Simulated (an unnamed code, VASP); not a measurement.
# Cross-check of CrGe2N4 (CrGe2N4 monolayer) between VASP and the unnamed code, part 2 of 2

Wanted: the spread between two codes on one cell, functional and k mesh.

VASP 6.6.1 and the unnamed code.

So far: Set-up; the unnamed code: band structure, PBE with D3(BJ).

## 3. VASP: band structure, PBE with D3(BJ)

Level of this step: PBE with D3(BJ), spin-polarised from a ferromagnetic start (one magnetic atom a cell); plane waves and PAW (N, Ge, Cr) (VASP).

The same cell, functional, mesh and smearing now go to VASP, with its own data sets and cutoff.

Lines of VASP's logs that name or quote its potential files are left out.

INCAR reads:

```
SYSTEM = CrGe2N4
PREC = Normal
ENCUT = 520
EDIFF = 1E-06
NELM = 120
ISMEAR = -1
SIGMA = 0.05
LREAL = .FALSE.
ALGO = Fast
GGA = PE
IVDW = 12
NBANDS = 38
ISPIN = 2
MAGMOM = 0 0 0 0 0 0 3
LMAXMIX = 4
LORBIT = 11
LWAVE = .FALSE.
LCHARG = .TRUE.
IDIPOL = 3
LDIPOL = .TRUE.
DIPOL = 0.5 0.5 0.5
LVHAR = .TRUE.
LVACPOTAV = .TRUE.
LELF = .TRUE.
NEDOS = 1500
```

POSCAR reads:

```
CrGe2N4
1.0
    2.9578816969      0.0000000000      0.0000000000
   -1.4789408485      2.5616006909      0.0000000000
    0.0000000000      0.0000000000     24.8555282501
N Ge Cr
4 2 1
Direct
    0.0000000000      0.0000000000      0.3506187778
    0.3333333333      0.6666666667      0.4549913073
    0.3333333333      0.6666666667      0.5450086927
    0.0000000000      0.0000000000      0.6493812222
    0.3333333333      0.6666666667      0.3786775377
    0.3333333333      0.6666666667      0.6213224623
    0.0000000000      0.0000000000      0.5000000000
```

KPOINTS reads:

```
Automatic mesh
0
Gamma
12 12 1
0 0 0
```

KPOINTS_OPT reads:

```
Line mode
14
Line-mode
Reciprocal
  0.00000000   0.00000000   0.00000000 GAMMA
  0.50000000   0.00000000   0.00000000 M

  0.50000000   0.00000000   0.00000000 M
  0.33333333   0.33333333   0.00000000 K

  0.33333333   0.33333333   0.00000000 K
  0.00000000   0.00000000   0.00000000 GAMMA
```

Potentials, in the order of the species: N, Ge and Cr (PBE family, release 64).

Run with:

```bash
mpirun -np 2 vasp_std
```

Numbers of over 12 decimals in the logs are rounded to 6 here.

Output:

```text
[banner, memory and clock lines left out]
running    2 mpi-ranks, on    1 nodes
 distrk:  each k-point on    2 cores,    1 groups
 distr:  one band on    1 cores,    2 groups

 POSCAR found type information on POSCAR N GeCr
 POSCAR found :  3 types and       7 ions
 LDA part: xc-table for (Slater+PW92), standard interpolation
 POSCAR, INCAR and KPOINTS ok, starting setup
 FFT: planning ... GRIDC
 FFT: planning ... GRID_SOFT
 FFT: planning ... GRID
 WAVECAR not read
 entering main loop
       N       E                     dE             d eps       ncg     rms          rms(c)
DAV:   1     0.278048392938E+03    0.27805E+03   -0.12620E+04  2888   0.743E+02
DAV:   2    -0.177575151731E+02   -0.29581E+03   -0.25865E+03  3240   0.198E+02
DAV:   3    -0.617506033949E+02   -0.43993E+02   -0.42470E+02  3880   0.886E+01
DAV:   4    -0.635125987007E+02   -0.17620E+01   -0.17436E+01  3544   0.224E+01
DAV:   5    -0.635643158980E+02   -0.51717E-01   -0.51688E-01  3604   0.347E+00    0.305E+01
RMM:   6    -0.742540296500E+02   -0.10690E+02   -0.68259E+01  3849   0.524E+01    0.739E+01
RMM:   7    -0.538198733928E+02    0.20434E+02   -0.70790E+00  3224   0.176E+01    0.167E+01
RMM:   8    -0.519771566974E+02    0.18427E+01   -0.33418E+00  3284   0.899E+00    0.104E+01
RMM:   9    -0.510769093691E+02    0.90025E+00   -0.42202E-01  3430   0.380E+00    0.448E+00
RMM:  10    -0.505916771735E+02    0.48523E+00   -0.46031E-01  3709   0.303E+00    0.322E+00
RMM:  11    -0.504924350113E+02    0.99242E-01   -0.13649E-01  3640   0.162E+00    0.239E+00
RMM:  12    -0.506757734082E+02   -0.18334E+00   -0.46671E-02  3734   0.944E-01    0.194E+00
RMM:  13    -0.510163878690E+02   -0.34061E+00   -0.71665E-02  3765   0.956E-01    0.119E+00
RMM:  14    -0.513427943096E+02   -0.32641E+00   -0.12623E-01  3967   0.112E+00    0.585E-01
[...]
RMM:  26    -0.517519077138E+02   -0.31370E-03   -0.50780E-06  3463   0.696E-03    0.250E-03
RMM:  27    -0.517520393759E+02   -0.13166E-03   -0.13092E-06  3273   0.415E-03    0.209E-03
RMM:  28    -0.517521082528E+02   -0.68877E-04   -0.33034E-07  3114   0.276E-03    0.122E-03
RMM:  29    -0.517521464056E+02   -0.38153E-04   -0.14576E-07  2892   0.183E-03    0.110E-03
RMM:  30    -0.517521728709E+02   -0.26465E-04   -0.99167E-08  2816   0.136E-03    0.983E-04
RMM:  31    -0.517521859034E+02   -0.13033E-04   -0.70796E-08  2818   0.121E-03    0.940E-04
RMM:  32    -0.517521883861E+02   -0.24827E-05   -0.19791E-08  2423   0.853E-04    0.891E-04
RMM:  33    -0.517521893370E+02   -0.95083E-06   -0.77132E-09  2242   0.646E-04
|                                                                             |
|           W    W    AA    RRRRR   N    N  II  N    N   GGGG   !!!           |
|           W    W   A  A   R    R  NN   N  II  NN   N  G    G  !!!           |
|           W    W  A    A  R    R  N N  N  II  N N  N  G       !!!           |
|           W WW W  AAAAAA  RRRRR   N  N N  II  N  N N  G  GGG   !            |
|           WW  WW  A    A  R   R   N   NN  II  N   NN  G    G                |
|           W    W  A    A  R    R  N    N  II  N    N   GGGG   !!!           |
|                                                                             |
|     Did not find any points to average over, which means that no vacuum     |
|     field-free region was found. Please increase the size of  your cell     |
|     in the dimension of the dipole correction to obtain accurate            |
|     workfunction values.                                                    |
|                                                                             |

   1 F= -.53232150E+02 E0= -.53230638E+02  d E =-.302519E-02  mag=     0.0000
 Start KPOINTS_OPT (optional k-point list driver)
k-point batch [1-19\42]
       N       E                     dE             ncg
DAV:   1     0.368526605898E+03   -0.14917E+05     2888
DAV:   2    -0.454732446441E+04   -0.49159E+04     3392
DAV:   3    -0.522676121599E+04   -0.67944E+03     3828
DAV:   4    -0.525091260560E+04   -0.24151E+02     3608
DAV:   5    -0.525150198398E+04   -0.58938E+00     3696
DAV:   6    -0.525152168223E+04   -0.19698E-01     3728
DAV:   7    -0.525152237727E+04   -0.69505E-03     3814
DAV:   8    -0.525152240891E+04   -0.31634E-04     3594
DAV:   9    -0.525152241040E+04   -0.14970E-05     2818
DAV:  10    -0.525152241050E+04   -0.93659E-07     2206
[...]
k-point batch [39-42\42]
       N       E                     dE             ncg
DAV:   1     0.174330965146E+05   -0.12264E+03      616
DAV:   2     0.164475843085E+05   -0.98551E+03      696
DAV:   3     0.162889834470E+05   -0.15860E+03      760
DAV:   4     0.162828748895E+05   -0.61086E+01      688
DAV:   5     0.162827351130E+05   -0.13978E+00      740
DAV:   6     0.162827308013E+05   -0.43117E-02      734
DAV:   7     0.162827306368E+05   -0.16442E-03      790
DAV:   8     0.162827306290E+05   -0.78870E-05      678
DAV:   9     0.162827306286E+05   -0.38826E-06      552
```

Parts of OUTCAR (step 3):

```text
ion  position               nearest neighbor table
   1  0.000  0.000  0.351-   5 1.84   5 1.84   5 1.84
   2  0.333  0.667  0.455-   5 1.90   7 2.04   7 2.04   7 2.04
   3  0.333  0.667  0.545-   6 1.90   7 2.04   7 2.04   7 2.04
   4  0.000  0.000  0.649-   6 1.84   6 1.84   6 1.84
   5  0.333  0.667  0.379-   1 1.84   1 1.84   1 1.84   2 1.90
   6  0.333  0.667  0.621-   4 1.84   4 1.84   4 1.84   3 1.90
   7  0.000  0.000  0.500-   2 2.04   3 2.04   2 2.04   3 2.04   2 2.04   3 2.04

  LATTYP: Found a hexagonal cell.
 ALAT       =     2.9578816969
 C/A-ratio  =     8.4031515784

 Subroutine GETGRP returns: Found 12 space group operations
 (whereof 12 operations were pure point group operations)

The static configuration has the point symmetry D_3h.

 Found     19 irreducible k-points:

   k-points           NKPTS =     19   k-points in BZ     NKDIM =     19   number of bands    NBANDS=     38

   dimension x,y,z NGX =    16 NGY =   16 NGZ =  140
   dimension x,y,z NGXF=    32 NGYF=   32 NGZF=  280

   ENCUT  =  520.0 eV  38.22 Ry    6.18 a.u.   5.50  5.50 46.21*2*pi/ulx,y,z

   NELECT =      34.0000    total number of electrons

 k-points in reciprocal lattice and weights: Automatic mesh
   0.00000000  0.00000000  0.00000000       0.007
   0.08333333  0.00000000  0.00000000       0.042
   0.16666667 -0.00000000  0.00000000       0.042
   0.25000000  0.00000000  0.00000000       0.042
   0.33333333  0.00000000  0.00000000       0.042
   0.41666667  0.00000000  0.00000000       0.042
   0.50000000  0.00000000  0.00000000       0.021
   0.08333333  0.08333333  0.00000000       0.042
   0.16666667  0.08333333  0.00000000       0.083
[...]
0.33333333  0.25000000  0.00000000       0.083
   0.33333333  0.33333333  0.00000000       0.014

 dipolmoment           0.000000      0.000000     -0.000000 electrons x Angstroem

 average (electrostatic) potential at core
       1 -70.1692       2 -70.2243       3 -70.2243       4 -70.1692       5 -38.3468
       6 -38.3468       7 -50.9329

 E-fermi :  -1.1338

 spin component 1
 k-point     1 :       0.0000    0.0000    0.0000
  band No.  band energies     occupation
    ...
     13      -3.6809      1.00000
     14      -3.3314      1.00000
     15      -3.3313      1.00000
     16      -2.6911      1.00000
     17      -1.2511      0.91256
     18       0.6280      0.00000
     19       0.6281      0.00000
     20       0.9194      0.00000
     21       0.9195      0.00000
     22       1.0931      0.00000
    ...

 k-point     2 :       0.0833    0.0000    0.0000
  band No.  band energies     occupation
    ...
     13      -3.8205      1.00000
     14      -3.5437      1.00000
     15      -3.4374      1.00000
     16      -2.5594      1.00000
     17      -1.2531      0.91573
     18       0.4440      0.00000
     19       0.5866      0.00000
     20       0.7400      0.00000
     21       0.8306      0.00000
     22       1.6377      0.00000
    ...

 k-point     3 :       0.1667   -0.0000    0.0000
  band No.  band energies     occupation
    ...
     13      -4.1219      1.00000
     14      -3.8427      1.00000
     15      -3.7072      1.00000
     16      -2.6014      1.00000
     17      -1.4933      0.99925
     18       0.2867      0.00000
     19       0.3306      0.00000
     20       0.5872      0.00000
     21       1.0112      0.00000
     22       2.3132      0.00000
    ...

 k-point     4 :       0.2500    0.0000    0.0000
  band No.  band energies     occupation
    ...
     13      -4.1839      1.00000
     14      -4.1372      1.00000
     15      -4.0361      1.00000
     16      -2.8712      1.00000
     17      -1.8707      1.00000
     18       0.1439      0.00000
     19       0.2505      0.00000
     20       0.3872      0.00000
     21       1.3208      0.00000
     22       2.6260      0.00000
    ...

 k-point     5 :       0.3333    0.0000    0.0000
  band No.  band energies     occupation
    ...
     13      -4.3294      1.00000
     14      -4.0664      1.00000
     15      -3.8545      1.00000
     16      -3.1909      1.00000
     17      -2.0951      1.00000
     18      -0.0999      0.00000
     19      -0.0744      0.00000
     20       0.6320      0.00000
     21       1.5794      0.00000
     22       2.3775      0.00000
    ...

 k-point     6 :       0.4167    0.0000    0.0000
  band No.  band energies     occupation
    ...
     13      -4.4691      1.00000
     14      -3.8613      1.00000
     15      -3.5854      1.00000
     16      -3.4705      1.00000
     17      -2.1254      1.00000
     18      -0.3760      0.00000
     19      -0.3175      0.00000
     20       0.8591      0.00000
     21       1.7437      0.00000
     22       1.9628      0.00000
    ...

 Edisp (eV)   -1.47996

  Total       0.02016     0.02016    -0.18065    -0.00000     0.00000     0.00000
  in kB       0.17147     0.17147    -1.53682    -0.00000     0.00000     0.00000
  external pressure =       -0.40 kB  Pullay stress =        0.00 kB

  energy-cutoff  :      520.00
  volume of cell :      188.33
      direct lattice vectors                 reciprocal lattice vectors
     2.957881697  0.000000000  0.000000000     0.338079782  0.195190453  0.000000000
    -1.478940848  2.561600691  0.000000000     0.000000000  0.390380907  0.000000000
     0.000000000  0.000000000 24.855528250     0.000000000  0.000000000  0.040232498

 POSITION                                       TOTAL-FORCE (eV/Angst)
 -----------------------------------------------------------------------------------
      0.00000      0.00000      8.71481         0.000000      0.000000      0.002717
     -0.00000      1.70773     11.30905        -0.000000     -0.000000      0.001411
     -0.00000      1.70773     13.54648        -0.000000      0.000000     -0.001411
      0.00000      0.00000     16.14071         0.000000      0.000000     -0.002717
     -0.00000      1.70773      9.41223         0.000000     -0.000000      0.016552
     -0.00000      1.70773     15.44330         0.000000     -0.000000     -0.016552
      0.00000      0.00000     12.42776         0.000000      0.000000      0.000000
 -----------------------------------------------------------------------------------
    total drift:                               -0.000002      0.000001     -0.000000

  FREE ENERGIE OF THE ION-ELECTRON SYSTEM (eV)
  ---------------------------------------------------
  free  energy   TOTEN  =       -53.2321503979 eV

  energy  without entropy=      -53.2291252120  energy(sigma->0) =      -53.23063780

 vacuum level on the upper side and lower side of the slab         4.722         4.722

 total charge
# of ion       s       p       d       tot
------------------------------------------
    1        1.264   2.512   0.000   3.776
    2        1.259   2.408   0.000   3.667
    3        1.259   2.408   0.000   3.667
    4        1.264   2.512   0.000   3.776
    5        1.030   1.371   0.325   2.726
    6        1.030   1.371   0.325   2.726
    7        0.434   0.737   4.354   5.524
--------------------------------------------------
tot          7.539  13.319   5.004  25.862

 magnetization (x)
# of ion       s       p       d       tot
------------------------------------------
    1        0.000   0.000   0.000   0.000
    2        0.000  -0.000   0.000   0.000
    3        0.000  -0.000   0.000   0.000
    4        0.000   0.000   0.000   0.000
    5       -0.000  -0.000   0.000   0.000
    6       -0.000  -0.000   0.000   0.000
    7       -0.000  -0.000   0.000   0.000
--------------------------------------------------
tot          0.000   0.000   0.000   0.000

[... 4 further parts left out ...]
```

The moments of the start collapse, so the state is non-magnetic; other starts or orders were not tried. With spin, VASP writes an ELF for each channel. The data sets Ge and Cr keep the semicore shell frozen, which is cheaper and a little less accurate.

## 4. Differences

Known differences besides the PAW data sets themselves: the data sets hold 62 valence electrons in the unnamed code (default PAW (the set named soft_2) files) and 34 in VASP; the cutoff is 420 eV in the unnamed code and 520 eV in VASP (PREC = Normal); VASP leaves aspherical gradient terms in its spheres out (LASPH is not set), the unnamed code keeps them. Total energies have different zeros and are not compared.

At this near-relaxed geometry the largest component of a force difference is 412 meV/Å.

## 5. Summary of results

| Property | Result |
| --- | --- |
| r.m.s. force difference (band structure, PBE with D3(BJ)) | 157 meV/Å |

**Reading.** The r.m.s. force difference is 157 meV/Å (band structure, PBE with D3(BJ)), beyond the 12 meV/Å picked in this series as the mark of a large difference. No further run finished for the band structure, PBE with D3(BJ) pair; the unlike valence counts (62 against 34 electrons) are a candidate cause, untested here. 2 further runs on this material are not shown. How closely two codes agree says nothing of how well the functional describes the real material.

[Lines on the potential files, build, host, timing and source positions are cut from VASP's logs without a mark.]

[Logs are printed without paths, hosts, clocks, repeated set-up lines and the standing remarks that a program may print on its own settings, such as how far it seeks lower states.]

[Hosts, paths, dates, database ids (printed as entryN), source tags and the programs' standing remarks are cut or masked in the printed files.]
